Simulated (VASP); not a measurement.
A convergence study with VASP on Al (fcc): one setting is varied, all else stays as given below, so the limit is that of these other settings. The cell's lengths are 1 % over those of the tabulated start, so it is off equilibrium.

```
Al
1.0
    0.00000     2.04525     2.04525
    2.04525     0.00000     2.04525
    2.04525     2.04525     0.00000
Al
1
Direct
  0.00000   0.00000   0.00000
```

These are LDA (Ceperley-Alder, Perdew-Zunger), VASP's LDA PAW potentials (set 64) (plane waves; VASP) values and carry that method's errors. The tightest run used: 1000 eV cut-off, 17×17×17 Γ-centred mesh, first-order Methfessel-Paxton smearing of 0.10 eV, potentials Al.

Q: The settings run are ENCUT = 150; ENCUT = 250; ENCUT = 350; ENCUT = 450; ENCUT = 550; ENCUT = 600; ENCUT = 650; ENCUT = 700; ENCUT = 750; ENCUT = 800; ENCUT = 850; ENCUT = 1000. From which on does the energy per atom stay within 0.005 eV/atom of the tightest run?

A: From ENCUT = 350 on: it is off by 0.0007 there and by no more than 0.005 in any finer run, while ENCUT = 250 is off by 0.0070.
```json
[
 {"setting": "ENCUT = 150", "E (eV/atom)": "-4.1395", "pressure (GPa)": "-5.44", "plane waves": "76", "difference judged (eV/atom)": "0.0300"},
 {"setting": "ENCUT = 250", "E (eV/atom)": "-4.1625", "pressure (GPa)": "-5.57", "plane waves": "169", "difference judged (eV/atom)": "0.0070"},
 {"setting": "ENCUT = 350", "E (eV/atom)": "-4.1688", "pressure (GPa)": "-5.58", "plane waves": "268", "difference judged (eV/atom)": "0.0007"},
 {"setting": "ENCUT = 450", "E (eV/atom)": "-4.1694", "pressure (GPa)": "-5.55", "plane waves": "380", "difference judged (eV/atom)": "0.0001"},
 {"setting": "ENCUT = 550", "E (eV/atom)": "-4.1694", "pressure (GPa)": "-5.55", "plane waves": "531", "difference judged (eV/atom)": "0.0001"},
 {"setting": "ENCUT = 600", "E (eV/atom)": "-4.1694", "pressure (GPa)": "-5.54", "plane waves": "584", "difference judged (eV/atom)": "0.0001"},
 {"setting": "ENCUT = 650", "E (eV/atom)": "-4.1695", "pressure (GPa)": "-5.54", "plane waves": "654", "difference judged (eV/atom)": "0.0000"},
 {"setting": "ENCUT = 700", "E (eV/atom)": "-4.1695", "pressure (GPa)": "-5.54", "plane waves": "736", "difference judged (eV/atom)": "0.0000"},
 {"setting": "ENCUT = 750", "E (eV/atom)": "-4.1695", "pressure (GPa)": "-5.54", "plane waves": "821", "difference judged (eV/atom)": "0.0000"},
 {"setting": "ENCUT = 800", "E (eV/atom)": "-4.1695", "pressure (GPa)": "-5.54", "plane waves": "901", "difference judged (eV/atom)": "0.0000"},
 {"setting": "ENCUT = 850", "E (eV/atom)": "-4.1695", "pressure (GPa)": "-5.54", "plane waves": "977", "difference judged (eV/atom)": "0.0000"},
 {"setting": "ENCUT = 1000", "E (eV/atom)": "-4.1695", "pressure (GPa)": "-5.54", "plane waves": "1247", "difference judged (eV/atom)": "0.0000"}
]
```

Left out are rungs that failed or repeat a setting and relaxations that didn't move; long series are thinned to 24 rows.

The compound is Al in the fcc structure. The cell was not relaxed at this level.
